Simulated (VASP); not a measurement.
Consider the following.

```xyz
4
Lattice="4.6392 0.0000 0.0000 -2.3196 4.0177 0.0000 0.0000 0.0000 7.5755" Properties=species:S:1:pos:R:3 pbc="T T T"
Ag     0.0000     2.6785     7.5754
Ag     2.3196     1.3392     3.7876
I      0.0000     2.6785     2.8409
I      2.3196     1.3392     6.6287
```

These are r2SCAN meta-GGA, VASP's PBE PAW potentials (set 64) (plane waves; VASP) values and carry that method's errors. Settings: 400 eV cut-off, 6×6×4 Γ-centred mesh, tetrahedra with Blöchl corrections, potentials Ag I.

The cores are frozen, which limits the accuracy of field gradients.

Q: Give the principal components of the electric field gradient (V/Å²) and the asymmetry η at each nucleus.

A: 
| atom | Vxx | Vyy | Vzz | η |
|---|---|---|---|---|
| Ag1 | -0.1 | -0.1 | 0.2 | - |
| Ag2 | -0.1 | -0.1 | 0.2 | - |
| I3 | -1.8 | -1.8 | 3.7 | 0.00 |
| I4 | -1.8 | -1.8 | 3.7 | 0.00 |

The structure was generated: AgI was put into the wurtzite type (P6_3mc), which need not be its known phase. It was relaxed first.
